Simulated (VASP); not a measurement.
VASP runs on SbAs (a trial cell in the NiAs structure, space group P6_3/mmc) share one base input (PBE GGA, plane waves, VASP's PBE PAW potentials (set 64)) and change the settings named in each case.

File KPOINTS:
```
kpoints
0
G
6 6 4
```

### POSCAR
```
SbAs
1.0
  4.2518410000   0.0000000000   0.0000000000
 -2.1259210000   3.6822020000   0.0000000000
  0.0000000000   0.0000000000   5.9260260000
As Sb
2 2
direct
  0.0000000000   0.0000000000   0.0000000000
  0.0000000000   0.0000000000   0.5000000000
  0.3333330000   0.6666670000   0.2500000000
  0.6666670000   0.3333330000   0.7500000000
```

**INCAR**
```
SYSTEM = SbAs
PREC = Accurate
ENCUT = 400
EDIFF = 1E-6
NELM = 100
ALGO = Normal
LREAL = .FALSE.
LASPH = .TRUE.
ISMEAR = 0
SIGMA = 0.05
GGA = PE
LMAXMIX = 4
LWAVE = .FALSE.
LCHARG = .FALSE.
ISIF = 2
```

POTCAR, in this order: As Sb (PBE.64 set). Program: vasp_std.

```tsv
change	E(σ→0) (eV/atom)	pressure (GPa)	−TS (eV)	electronic steps
base run	-4.0280	9.47	-0.0065	12
NBANDS = 11	-4.0279	9.43	-0.0055	12
NBANDS = 12	-4.0280	9.47	-0.0065	12
NBANDS = 18	-4.0280	9.47	-0.0065	12
NBANDS = 28	-4.0280	9.47	-0.0065	12
```

The structure was generated: SbAs was put into the NiAs type (P6_3/mmc), which need not be its known phase. The cell was not relaxed at this level.
